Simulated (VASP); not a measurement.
**TeWSe: single point with PBE+D3(BJ)**

TeWSe, a slab with vacuum:

```xyz
6
Lattice="3.3961 0.0000 0.0000 -1.6981 2.9411 0.0000 0.0000 0.0000 24.5253" Properties=species:S:1:pos:R:3 pbc="T T T"
W     0.0000    0.0000    6.3813
W     0.0000    0.9804   13.2040
Se    0.0000    1.9607    8.0127
Se    0.0000    2.9411   11.5727
Te    0.0000    1.9607    4.5000
Te    0.0000    2.9411   15.0853
```

The cell was built by a generator and needn't be a form met in nature.

The cell isn't the ideal one: upper layer slid by (1/6, 2/6) of the cell.

```yaml
Program: VASP 6.6.1
Task: single point
Functional: PBE
Dispersion: D3(BJ)
Potentials_or_basis: VASP PAW PBE potentials, release 64 (W_sv, Se, Te)
Cutoff: 520 eV
k_mesh: 9 × 9 × 1
Occupations: gaussian, width 0.05 eV
Spin: no spin polarisation
Dipole_correction: yes
Further_INCAR_settings: ALGO = Fast; EDIFF = 1e-06; NBANDS = 35
```

```yaml
Largest_force: 0.082 eV/Å
Band_gap_on_the_k_mesh: 1.21 eV, indirect (least direct gap 1.46 eV)
Dispersion_energy_per_atom: -0.412 eV
```

Forces on the atoms (eV/Å):
```
W    0.000 -0.010  0.008
W    0.000  0.010 -0.006
Se   0.000 -0.038  0.069
Se   0.000  0.040 -0.071
Te   0.000  0.000 -0.007
Te   0.000 -0.001  0.006
```

Levels at points of the mesh, in eV from the valence-band top:
| k point | band 23 | band 24 | band 25 | band 26 | band 27 | band 28 | band 29 | band 30 |
| --- | --- | --- | --- | --- | --- | --- | --- | --- |
| (0.00, 0.00, 0.00) | -1.00 | -1.00 | -0.82 | 0.00 | 2.66 | 2.68 | 2.70 | 2.72 |

Run time: 6.5 min on 1 thread of Intel(R) Xeon(R) Platinum 8488C (Sapphire Rapids), on a shared host, peak memory 0.5 GiB.

Caveat: spin-orbit coupling is left out, which moves the levels of the heavy elements.
